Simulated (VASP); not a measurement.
Method: PBE GGA, VASP's PBE PAW potentials (set 64) (plane waves; VASP 6.6.1).

VASP ran on this input.

### POSCAR
```
Eu
1.0
 -2.3358000000   2.3358000000   2.3358000000
  2.3358000000  -2.3358000000   2.3358000000
  2.3358000000   2.3358000000  -2.3358000000
Eu
1
Direct
  0.0107029711   0.0256871307   0.0363901019
```

INCAR:
```
! general
SYSTEM   =  Eu
PREC     =  Accurate
ENCUT    =  400   ! plane-wave cut-off (eV)
LREAL    =  .False.
LASPH    =  .True.

! electronic loop
EDIFF    =  1E-6   ! SCF stop (eV)
NELM     =  100   ! most electronic steps
ALGO     =  Normal   ! blocked Davidson
LMAXMIX  =  6   ! l cut-off of mixed one-centre charges

! smearing
ISMEAR   =  1   ! Methfessel-Paxton
SIGMA    =  0.1

! functional
GGA      =  PE   ! PBE

! ions
IBRION   =  2
NSW      =  40
ISIF     =  3
EDIFFG   =  -0.01   ! ionic stop

! output
LWAVE    =  .False.
LCHARG   =  .False.
```

File KPOINTS:
```
Automatic
0
Gamma
  8 8 8
0 0 0
```

POTCAR, in this order: Eu_2 (PBE.64 set). Program: vasp_std.

The run wrote:

OSZICAR:
```
       N       E                     dE             d eps       ncg     rms          rms(c)
DAV:   1     0.568947138787E+01    0.56895E+01   -0.34741E+03   496   0.681E+02
DAV:   2    -0.170370055896E+01   -0.73932E+01   -0.72889E+01   696   0.828E+01
DAV:   3    -0.180599937829E+01   -0.10230E+00   -0.91403E-01   640   0.715E+00
DAV:   4    -0.180908038515E+01   -0.30810E-02   -0.30662E-02   744   0.151E+00
DAV:   5    -0.180908265600E+01   -0.22709E-05   -0.22710E-05   648   0.351E-02    0.609E+00
DAV:   6    -0.181993738254E+01   -0.10855E-01   -0.15063E-03   768   0.386E-01    0.364E+00
DAV:   7    -0.182596117898E+01   -0.60238E-02   -0.37109E-03   720   0.586E-01    0.544E-02
DAV:   8    -0.182600043443E+01   -0.39255E-04   -0.10929E-04   784   0.888E-02    0.130E-02
DAV:   9    -0.182600673154E+01   -0.62971E-05   -0.64536E-06   752   0.203E-02    0.492E-03
DAV:  10    -0.182600644640E+01    0.28514E-06   -0.16509E-06   640   0.102E-02
   1 F= -.18260064E+01 E0= -.18265146E+01  d E =-.182601E+01
       N       E                     dE             d eps       ncg     rms          rms(c)
DAV:   1    -0.197969704926E+01   -0.15369E+00   -0.28200E+00   520   0.170E+01    0.148E+00
DAV:   2    -0.188889890335E+01    0.90798E-01   -0.89220E-02   696   0.290E+00    0.808E-01
DAV:   3    -0.184991775837E+01    0.38981E-01   -0.11440E-01   720   0.315E+00    0.361E-01
DAV:   4    -0.184983721129E+01    0.80547E-04   -0.90777E-04   600   0.273E-01    0.177E-01
DAV:   5    -0.184985344780E+01   -0.16237E-04   -0.24938E-04   704   0.126E-01    0.142E-02
DAV:   6    -0.184985039258E+01    0.30552E-05   -0.89523E-06   712   0.261E-02    0.368E-03
DAV:   7    -0.184985076594E+01   -0.37336E-06   -0.22914E-07   280   0.370E-03
   2 F= -.18498508E+01 E0= -.18497034E+01  d E =-.238443E-01
       N       E                     dE             d eps       ncg     rms          rms(c)
DAV:   1    -0.203607610952E+01   -0.18623E+00   -0.38461E+00   496   0.202E+01    0.176E+00
DAV:   2    -0.191265886791E+01    0.12342E+00   -0.12338E-01   696   0.348E+00    0.942E-01
DAV:   3    -0.186091554215E+01    0.51743E-01   -0.15411E-01   712   0.373E+00    0.415E-01
DAV:   4    -0.186084360691E+01    0.71935E-04   -0.12685E-03   544   0.318E-01    0.181E-01
DAV:   5    -0.186086755878E+01   -0.23952E-04   -0.32226E-04   688   0.155E-01    0.213E-02
DAV:   6    -0.186086281462E+01    0.47442E-05   -0.16696E-05   696   0.369E-02    0.601E-03
DAV:   7    -0.186086323798E+01   -0.42336E-06   -0.62158E-07   296   0.599E-03
   3 F= -.18608632E+01 E0= -.18604676E+01  d E =-.348568E-01
       N       E                     dE             d eps       ncg     rms          rms(c)
DAV:   1    -0.186447809707E+01   -0.36153E-02   -0.76893E-02   528   0.286E+00    0.245E-01
DAV:   2    -0.186205522033E+01    0.24229E-02   -0.24457E-03   696   0.497E-01    0.131E-01
DAV:   3    -0.186103042025E+01    0.10248E-02   -0.30939E-03   712   0.532E-01    0.600E-02
DAV:   4    -0.186103199228E+01   -0.15720E-05   -0.25022E-05   624   0.458E-02    0.285E-02
DAV:   5    -0.186103559947E+01   -0.36072E-05   -0.70792E-06   672   0.224E-02    0.305E-03
DAV:   6    -0.186103520206E+01    0.39741E-06   -0.19030E-07   256   0.429E-03
   4 F= -.18610352E+01 E0= -.18607267E+01  d E =-.350288E-01
```

### OUTCAR
```
------------------------ aborting loop because EDIFF is reached ----------------------------------------
  FORCE on cell =-STRESS in cart. coord.  units (eV):
  Direction    XX          YY          ZZ          XY          YZ          ZX
  --------------------------------------------------------------------------------------
  Total        0.0006348      0.0006348      0.0006348      0.0000000      0.0000000      0.0000000
  in kB        0.0233586      0.0233586      0.0233586      0.0000000      0.0000000      0.0000000
  external PRESSURE =       0.0233586 kB  Pullay stress =       0.0000000 kB
  volume of cell :       43.54
      direct lattice vectors                 reciprocal lattice vectors
    -2.216169748  2.216169748  2.216169748     0.000000000  0.225614487  0.225614487
     2.216169748 -2.216169748  2.216169748     0.225614487  0.000000000  0.225614487
     2.216169748  2.216169748 -2.216169748     0.225614487  0.225614487  0.000000000
 POSITION                                       TOTAL-FORCE (eV/Angst)
 -----------------------------------------------------------------------------------
      0.11385      0.04744     -0.00000         0.000000     -0.000000      0.000000
 -----------------------------------------------------------------------------------
    total drift:                               -0.000000      0.000000      0.000000
  FREE ENERGIE OF THE ION-ELECTRON SYSTEM (eV)
  ---------------------------------------------------
  free  energy   TOTEN  =        -1.8610352021 eV

  energy  without entropy=       -1.8601095474  energy(sigma->0) =       -1.86072665

 reached required accuracy - stopping structural energy minimisation
```
(Selected blocks of OUTCAR.)

CONTCAR:
```
Eu
   1.00000000000000
    -2.2161697479219260    2.2161697479219260    2.2161697479219260
     2.2161697479219260   -2.2161697479219260    2.2161697479219260
     2.2161697479219260    2.2161697479219260   -2.2161697479219260
  Eu
     1
Direct
     0.0107029711000024    0.0256871306999997    0.0363901018999968
```

**OUTCAR**
```
 val. band max:        1.7103614373   @ k =  -0.3750   0.3750   0.3750

 cond. band min:       1.8281852217   @ k =  -0.3750   0.5000   0.2500


 Fermi energy:         1.8249279955

 k-point     1 :       0.0000    0.0000    0.0000
  band No.  band energies     occupation
      1     -16.8083      2.00000
      2     -16.8083      2.00000
      3     -16.8083      2.00000
      4      -2.0442      2.00000
      5       4.3439      0.00000
      6       4.3439      0.00000
      7       4.3439      0.00000
      8       6.0583      0.00000

 k-point     2 :       0.1250    0.0000    0.0000
  band No.  band energies     occupation
      1     -16.8802      2.00000
      2     -16.8307      2.00000
      3     -16.8086      2.00000
      4      -1.6901      2.00000
      5       4.0604      0.00000
      6       4.1317      0.00000
      7       4.7036      0.00000
      8       5.7112      0.00000

 k-point     3 :       0.2500    0.0000    0.0000
  band No.  band energies     occupation
      1     -17.0479      2.00000
      2     -16.8841      2.00000
      3     -16.8095      2.00000
      4      -0.7620      2.00000
      5       3.3903     -0.00000
      6       3.5052     -0.00000
      7       5.7422      0.00000
      8       5.7621      0.00000

 k-point     4 :       0.3750    0.0000    0.0000
  band No.  band energies     occupation
      1     -17.2079      2.00000
      2     -16.9367      2.00000
      3     -16.8104      2.00000
      4       0.2602      2.00000
      5       2.9260     -0.00000
      6       3.0613     -0.00000
      7       6.0159      0.00000
      8       6.4610      0.00000

 k-point     5 :       0.5000    0.0000    0.0000
  band No.  band energies     occupation
      1     -17.2722      2.00000
      2     -16.9583      2.00000
      3     -16.8108      2.00000
      4       0.6458      2.00000
      5       2.8992     -0.00000
      6       3.0097     -0.00000
      7       5.9595      0.00000
...
```

The 4f electrons are frozen in the core of the lanthanide potential, so 4f levels and their magnetism are missing. Eu is a metal: the valence and conduction band edges printed above are levels of the k-mesh on either side of the Fermi energy, not the edges of a gap. Energy and stress use the plane-wave basis of the starting cell.

The crystal is elemental Eu in the bcc structure. This run relaxes it. Symmetry was kept, so distortions that lower it aren't found.
